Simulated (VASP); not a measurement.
# Al7SiCN7 (P1) in VASP: single point with PBEsol

Aim: the single point of Al7SiCN7 with PBEsol.

Everything below comes from runs of VASP 6.6.1. Logs are shortened: lines on timing, memory, paths and dates and some standing lists are left out, and cuts for length are marked.

### 1 The cell of the first run

The typed cell holds 96 atoms: a = 9.328 Å, b = 10.771 Å, c = 9.982 Å, α = 90.00°, β = 90.00°, γ = 90.00°.

### 2 Single point, PBEsol

INCAR

```
SYSTEM = Al7SiCN7
  ALGO = Normal
  EDIFF = 1E-7
  ENCUT = 520
  GGA = PS
  ISIF = 2
  ISMEAR = -1
  ISYM = 0
  LASPH = .True.
  LCHARG = .False.
  LREAL = Auto
  LWAVE = .False.
  NBANDS = 246
  NELM = 80
  PREC = Accurate
  SIGMA = 0.05
```

KPOINTS

```
Automatic mesh
0
Gamma
  1 1 1
  0.25 0.25 0.25
```

POSCAR

```
Al7SiCN7
1.0
    9.3278400000      0.0000000000      0.0000000000
    0.0000000000     10.7708620000      0.0000000000
    0.0000000000      0.0000000000      9.9824270000
Al Si N C
42 6 42 6
Direct
    0.1655010000      0.0820440000      0.2456070000
    0.1673060000      0.0834670000      0.7470880000
    0.0018110000      0.3343220000      0.2485440000
    0.9984000000      0.3331530000      0.7477950000
    0.4985100000      0.0833520000      0.2511380000
    0.4984000000      0.0832570000      0.7476980000
    0.3366700000      0.3315770000      0.7464670000
    0.1667960000      0.5850020000      0.7468480000
    0.0035830000      0.8327800000      0.2492780000
    0.9948600000      0.8305330000      0.7511200000
    0.8363010000      0.0844800000      0.2479400000
    0.8286470000      0.0823630000      0.7498600000
    0.6688400000      0.3341550000      0.7469050000
    0.4962060000      0.5849560000      0.7496170000
    0.3347580000      0.8348180000      0.2481630000
    0.3336280000      0.8371690000      0.7423960000
    0.8309350000      0.5816170000      0.2485300000
    0.8380240000      0.5857940000      0.7495860000
    0.6675080000      0.8349940000      0.2485730000
    0.6634710000      0.8321830000      0.7484460000
    0.9973550000      0.1674560000      0.4995430000
    0.9983470000      0.1636440000      0.9986670000
    0.3340850000      0.1678580000      0.4995860000
    0.3353370000      0.1686660000      0.0005900000
    0.1681670000      0.4168490000      0.4980830000
    0.1640140000      0.4200240000      0.9971790000
    0.9990130000      0.6639990000      0.4959720000
    0.9993460000      0.6670650000      0.9987070000
    0.6660080000      0.1671780000      0.4975810000
    0.6654580000      0.1648450000      0.9989630000
    0.3319340000      0.6694380000      0.4984790000
    0.3325090000      0.6630110000      0.0015110000
    0.1665740000      0.9163530000      0.4956080000
    0.1664330000      0.9157860000      0.9965950000
    0.8338390000      0.4184580000      0.4971950000
    0.8308850000      0.4160780000      0.9976980000
    0.6651590000      0.6675470000      0.4978940000
    0.6674490000      0.6646410000      0.9982980000
    0.5040880000      0.9146280000      0.4967800000
    0.4997480000      0.9184040000      0.9967240000
    0.8334090000      0.9165670000      0.4981430000
    0.8344360000      0.9165800000      0.9988570000
    0.3269680000      0.3383150000      0.2480390000
    0.1663230000      0.5812720000      0.2498120000
    0.6644720000      0.3361190000      0.2462610000
    0.5037820000      0.5810360000      0.2459800000
    0.5026980000      0.4161540000      0.5039370000
    0.5005990000      0.4177880000      0.9991600000
    0.0022310000      0.1674200000      0.1877050000
    0.3363010000      0.1663970000      0.1924470000
    0.3319350000      0.1654910000      0.6888700000
    0.1700140000      0.4157360000      0.1885520000
    0.1623370000      0.4161990000      0.6878910000
    0.0010540000      0.6655260000      0.1930780000
    0.0051040000      0.6672490000      0.6880450000
    0.6678980000      0.1663180000      0.1912430000
    0.4989020000      0.4154530000      0.1916150000
    0.4977100000      0.4166290000      0.6900570000
    0.3324650000      0.6653650000      0.1884580000
    0.3322830000      0.6660350000      0.6880130000
    0.1666590000      0.9162330000      0.1882770000
    0.1636440000      0.9158520000      0.6911050000
    0.8326820000      0.4141710000      0.1887000000
    0.8337570000      0.4182690000      0.6925810000
    0.6685970000      0.6658530000      0.1914640000
    0.6647530000      0.6646940000      0.6906180000
    0.5001440000      0.9171040000      0.1885430000
    0.4997260000      0.9160230000      0.6907330000
    0.8341670000      0.9163980000      0.1894140000
    0.1666740000      0.0850430000      0.4399660000
    0.1669210000      0.0833060000      0.9383410000
    0.0000880000      0.3348600000      0.4347090000
    0.0038760000      0.3338290000      0.9406180000
    0.5008250000      0.0788320000      0.4412960000
    0.3343130000      0.3321850000      0.4402170000
    0.3299890000      0.3332770000      0.9356720000
    0.1630110000      0.5849720000      0.4410670000
    0.1694970000      0.5846680000      0.9401590000
    0.9966670000      0.8314330000      0.4352180000
    0.0016440000      0.8323400000      0.9410710000
    0.6679510000      0.3341620000      0.4391880000
    0.6679550000      0.3308500000      0.9366340000
    0.5006270000      0.5806930000      0.4397520000
    0.4979450000      0.5786870000      0.9375740000
    0.3310910000      0.8300590000      0.4389750000
    0.3287740000      0.8325800000      0.9411470000
    0.8345400000      0.5841410000      0.4405070000
    0.8319010000      0.5842670000      0.9389720000
    0.6649780000      0.8337470000      0.4400800000
    0.6646980000      0.8357520000      0.9374530000
    0.9994310000      0.1643160000      0.6843500000
    0.6639870000      0.1668260000      0.6910760000
    0.8356420000      0.9194320000      0.6898040000
    0.5002660000      0.0870970000      0.9359020000
    0.8320910000      0.0857100000      0.4416420000
    0.8322770000      0.0845080000      0.9388390000
```

Potentials or basis: VASP PAW PBE potentials, release 64 (Al, Si, N, C).

Run with:

```bash
cat potpaw_PBE.64/Al/POTCAR potpaw_PBE.64/Si/POTCAR potpaw_PBE.64/N/POTCAR potpaw_PBE.64/C/POTCAR > POTCAR
mpirun -np 1 vasp_std > vasp.out
```

OUTCAR:

```text
SYSTEM = Al7SiCN7
   EDIFF = 1E-7
   ENCUT = 520
   GGA = PS
   ISIF = 2
   ISMEAR = -1
   ISYM = 0
   LASPH = .True.
   LREAL = Auto
   NELM = 80
   PREC = Accurate

 ion  position               nearest neighbor table
   1  0.166  0.082  0.246-  49 1.87  61 1.88  50 1.91  70 1.94  22 3.05  24 3.06  34 3.06  33 3.07
                            11 3.07   9 3.08  15 3.10   5 3.11   3 3.12  21 3.12  23 3.12  43 3.14
   2  0.167  0.083  0.747-  51 1.86  62 1.89  91 1.90  71 1.91  23 3.06  21 3.07  16 3.07  34 3.08
                            22 3.09   6 3.09  33 3.09   7 3.10  24 3.11   4 3.12  12 3.16  10 3.16
   3  0.002  0.334  0.249-  72 1.86  63 1.89  52 1.89  49 1.90  43 3.03  25 3.07  44 3.07  35 3.07
                            26 3.07  21 3.08  36 3.10  22 3.10  11 3.10  17 3.10   1 3.12  45 3.15
   4  0.998  0.333  0.748-  53 1.87  64 1.87  73 1.93  91 1.93  21 3.05  13 3.07  35 3.08  26 3.08
                            36 3.08  25 3.09  22 3.10  18 3.11   2 3.12  12 3.13   8 3.13   7 3.16
   5  0.499  0.083  0.251-  50 1.85  67 1.90  74 1.90  56 1.91  29 3.05  39 3.05  23 3.05  24 3.07
                            15 3.08  30 3.09  40 3.10  19 3.11   1 3.11  45 3.13  11 3.15  43 3.18
   6  0.498  0.083  0.748-  92 1.87  94 1.88  51 1.88  68 1.89  23 3.05  40 3.05  16 3.06   7 3.07
                            12 3.08  30 3.08  29 3.08  24 3.09   2 3.09  39 3.09  20 3.11  13 3.14
   7  0.337  0.332  0.746-  58 1.85  51 1.88  76 1.89  53 1.95  47 3.01  23 3.03   6 3.07  25 3.08
                            24 3.08  48 3.09  13 3.10   2 3.10  14 3.11  26 3.12   4 3.16   8 3.16
   8  0.167  0.585  0.747-  55 1.85  60 1.87  53 1.91  78 1.93  31 3.06  26 3.07  18 3.07  14 3.07
                            27 3.07  25 3.07  28 3.09  32 3.09  10 3.09  16 3.13   4 3.13   7 3.16
   9  0.004  0.833  0.249-  79 1.86  61 1.87  54 1.89  69 1.91  33 3.03  27 3.06  28 3.07  34 3.08
[... 53 lines left out ...]
  36  0.831  0.416  0.998-  82 1.88  88 1.90  63 1.91  73 1.93  45 3.05  13 3.05  17 3.07   4 3.08
                            18 3.08  38 3.08  48 3.08   3 3.10  26 3.11  30 3.12  28 3.13  22 3.14
  37  0.665  0.668  0.498-  89 1.88  83 1.89  87 1.91  66 1.92  39 3.06  20 3.07  17 3.07  19 3.07
                            46 3.08  14 3.10  47 3.10  41 3.11  31 3.11  35 3.11  18 3.11  27 3.11
  38  0.667  0.665  0.998-  88 1.86  65 1.93  84 1.93  90 1.94  46 3.04  17 3.06  18 3.07  14 3.07
                            20 3.08  48 3.08  36 3.08  28 3.10  19 3.10  32 3.12  42 3.13  40 3.15
  39  0.504  0.915  0.497-  89 1.83  74 1.85  68 1.94  85 1.94  19 3.03  16 3.04  20 3.05   5 3.05
                            37 3.06  15 3.06  41 3.07  31 3.09   6 3.09  29 3.11  33 3.15  23 3.16
  40  0.500  0.918  0.997-  90 1.87  67 1.91  94 1.92  86 1.93   6 3.05  20 3.06  30 3.07  15 3.08
                            19 3.09   5 3.10  16 3.10  24 3.10  34 3.11  42 3.12  38 3.15  32 3.16
  41  0.833  0.917  0.498-  79 1.89  89 1.90  95 1.91  93 1.91  19 3.06  39 3.07  10 3.08  12 3.08
                             9 3.08  11 3.08  20 3.10  21 3.11  37 3.11  33 3.11  29 3.12  27 3.13
  42  0.834  0.917  0.999-  80 1.89  69 1.90  96 1.91  90 1.91  10 3.04  12 3.06  19 3.07  22 3.07
                            11 3.07   9 3.09  28 3.10  34 3.10  20 3.10  30 3.10  40 3.12  38 3.13
  43  0.327  0.338  0.248-  52 1.79  57 1.89  75 1.92  50 1.94  44 3.02  25 3.02   3 3.03  26 3.06
                            24 3.07  48 3.09  46 3.09  23 3.11   1 3.14  45 3.15   5 3.18
  44  0.166  0.581  0.250-  54 1.88  52 1.89  59 1.90  77 1.91  43 3.02  27 3.04  25 3.05  32 3.05
                            26 3.06   3 3.07  31 3.07  28 3.09   9 3.11  17 3.13  46 3.15  15 3.15
[... 347 lines left out ...]
   LHFCALC =     F    Hartree Fock is set to
   AEXX    =    0.0000 exact exchange contribution
   IVDW    =     0    specifies the selected vdW correction
   LEPSILON=     F    determine dielectric tensor
   LRPA    =     F    only Hartree local field effects (RPA)
 non-spin polarized calculation
  energy-cutoff  :      520.00
  volume of cell :     1002.92
 maximum number of plane-waves:     27007
 NGX is ok and might be reduce to    70
   NGX = 35   NGY = 41   NGZ = 37

 number of electron     384.0000001 magnetization

 Free energy of the ion-electron system (eV)
  ---------------------------------------------------
  ext. energy  EPLUGINS =         0.00000000
  ---------------------------------------------------
  free energy    TOTEN  =      -728.20015557 eV

  energy without entropy =     -728.09343456  energy(sigma->0) =     -728.14679507

 E-fermi :   8.9502     XC(G=0): -11.1734

 val. band max:        8.8745736105   @ k =   0.2500   0.2500   0.2500
 cond. band min:       9.0275426100   @ k =   0.2500  -0.2500  -0.2500
 fundamental gap:      0.1529689995
 Fermi energy:         8.9501591829

 k-point     1 :       0.2500    0.2500    0.2500
  band No.  band energies     occupation
      1     -11.9127      2.00000
      2     -10.6998      2.00000
      3     -10.2815      2.00000
      4     -10.1443      2.00000
      5      -9.5415      2.00000
      6      -9.4196      2.00000
[... 817 lines left out ...]
    203      10.5074      0.00000
    204      10.6687      0.00000
 [bands above 204 left out]

------------------------ aborting loop because EDIFF is reached ----------------------------------------

  FORCE on cell =-STRESS in cart. coord.  units (eV):
  Direction    XX          YY          ZZ          XY          YZ          ZX
  --------------------------------------------------------------------------------------
  -------------------------------------------------------------------------------------
  Total       25.1165456      9.7369970     14.7840658     -1.5395524     -0.7520877      1.2212799
  in kB       40.1238686     15.5549252     23.6176552     -2.4594463     -1.2014657      1.9510037
  external PRESSURE =      26.4321497 kB  Pullay stress =       0.0000000 kB

 VOLUME and BASIS-vectors are now :
 -----------------------------------------------------------------------------
  energy-cutoff  :      520.00
  volume of cell :     1002.92
      direct lattice vectors                 reciprocal lattice vectors
     9.327840000  0.000000000  0.000000000     0.107205956  0.000000000  0.000000000
     0.000000000 10.770862000  0.000000000     0.000000000  0.092843080  0.000000000
     0.000000000  0.000000000  9.982427000     0.000000000  0.000000000  0.100176039

 POSITION                                       TOTAL-FORCE (eV/Angst)
 -----------------------------------------------------------------------------------
      1.54377      0.88368      2.45175        -0.798567      0.067105      1.176636
      1.56060      0.89901      7.45775        -1.011001     -0.092955      0.167471
      0.01689      3.60094      2.48107        -0.998787     -2.454580      0.350087
      9.31292      3.58834      7.46481        -0.128786     -1.892519     -0.112032
      4.65002      0.89777      2.50697         1.111902     -0.801812      0.199292
      4.64900      0.89675      7.46384         0.170650     -0.129738     -0.116022
[... 88 lines left out ...]
      7.76161      0.92317      4.40866        -0.250178     -0.138696     -2.142821
      7.76335      0.91022      9.37189         0.227617      0.012029      2.114337
 -----------------------------------------------------------------------------------
    total drift:                                0.004096     -0.014221     -0.027733

  FREE ENERGIE OF THE ION-ELECTRON SYSTEM (eV)
  ---------------------------------------------------
  free  energy   TOTEN  =      -728.2001555706 eV

  energy  without entropy=     -728.0934345616  energy(sigma->0) =     -728.14679507
```

It took 42 min on 1 thread of AMD EPYC 7R43 (Zen 3), shared host; peak memory 1.2 GiB.

What came out:

```
Free energy            : -728.2002 eV
Pressure               : 2.6 GPa
Largest force          : 4.730 eV/Å
Band gap on the k mesh : 0.15 eV (least direct gap 0.16 eV)
```

Forces on the atoms (eV/Å):
```
Al  -0.799  0.067  1.177
Al  -1.011 -0.093  0.167
Al  -0.999 -2.455  0.350
Al  -0.129 -1.893 -0.112
Al   1.112 -0.802  0.199
Al   0.171 -0.130 -0.116
Al  -1.814 -1.572 -0.374
Al  -0.173 -0.468  0.073
Al  -0.962  1.691  0.295
Al   0.310  1.593 -0.478
Al   0.418 -0.414  0.632
Al   0.703  0.335 -0.460
Al   0.708 -1.721 -0.405
Al   0.601  0.593 -1.072
Al  -0.090  1.655  0.254
Al  -0.547  0.421  0.975
Al   0.800 -0.204  1.130
Al  -0.429  0.075 -0.768
Al   0.220  1.710  0.568
Al   1.373  1.557 -0.315
Al   0.174 -0.672 -0.156
Al   0.185 -0.268 -1.126
Al  -0.227 -2.886  1.020
Al  -0.263 -2.111 -1.445
Al  -1.914 -0.597  1.454
Al  -0.480 -0.610 -1.809
Al  -0.854  2.328  1.334
Al   0.230  0.830 -0.914
Al   0.239 -2.026  1.418
Al   0.419 -1.161 -0.992
Al  -0.415  0.495  1.031
Al  -0.505  2.173 -2.154
Al  -1.259  0.757  1.258
Al  -0.256  1.010 -0.462
Al   1.367 -0.511  1.581
Al   1.214 -0.578 -1.128
Al   1.537  1.434  1.351
Al   0.298  2.060 -1.338
Al  -0.412  0.681  1.335
Al  -0.135  0.801 -0.565
Al   0.162  0.820  0.956
Al  -0.262  0.874 -1.026
Si   0.177 -2.732  1.145
Si  -0.415  0.705  1.035
Si   2.551 -3.111  0.554
Si  -0.248  1.486  1.444
Si   0.214 -0.710  0.773
Si   0.450 -1.773 -2.923
N    0.926  1.283  0.230
N   -0.878  4.160  0.711
N    0.182  1.241 -0.824
N    0.930  1.844  0.907
N    1.874  1.166 -0.223
N    1.934 -2.341 -0.005
N   -0.201 -1.221 -0.242
N   -1.211  4.143  0.884
N   -0.385  0.746 -0.776
N    0.101  1.282 -2.645
N    0.489 -2.539  1.699
N    0.404 -0.380 -0.316
N    0.620 -0.643  0.134
N    1.138 -0.940 -0.684
N   -1.853  0.104  0.538
N   -0.419  1.546 -0.795
N   -2.668 -1.869  0.067
N   -0.626 -1.212 -0.324
N   -0.187 -0.870  0.645
N   -0.868 -0.955 -1.213
N    0.067 -1.610  0.036
N    1.223 -0.069 -1.416
N    0.726  0.288  1.256
N    0.726  1.827 -0.518
N   -0.391  1.495  0.936
N   -1.294  1.175 -1.261
N    2.096  2.319 -1.839
N    2.123  2.700  2.069
N    1.594 -0.938 -3.265
N   -0.345 -0.452  0.614
N    1.374 -1.297 -0.319
N    0.173 -1.482  0.950
N   -2.997  2.618 -2.054
N   -2.641  3.413  1.935
N   -0.516 -2.018 -1.970
N    0.059 -1.783  2.074
N    0.641 -0.290 -0.776
N    1.009 -1.825  0.039
N   -1.021 -0.524 -1.076
N    0.199 -0.447  1.049
N   -0.395 -2.063 -1.385
N   -0.391 -2.740  1.461
C    0.880  1.627  1.565
C   -0.936  2.142 -0.953
C   -0.993 -2.789 -0.066
C   -1.286 -0.350  1.802
C   -0.250 -0.139 -2.143
C    0.228  0.012  2.114
```

Stress tensor (GPa, compression positive):
```
 4.01 -0.25  0.20
-0.25  1.56 -0.12
 0.20 -0.12  2.36
```

Levels at points of the mesh, in eV from the valence-band top:
```
           k point  band 189  band 190  band 191  band 192  band 193  band 194  band 195  band 196
(0.25, 0.25, 0.25)     -0.43     -0.30     -0.14      0.00      0.18      0.25      0.40      0.65
```

Caveat: the k points lie up to 0.67 Å⁻¹ apart; the PAW data sets were made with another functional, which shifts forces and pressure a little; a shifted mesh leaves out Γ, where band edges can lie. A k mesh can miss the band edges.
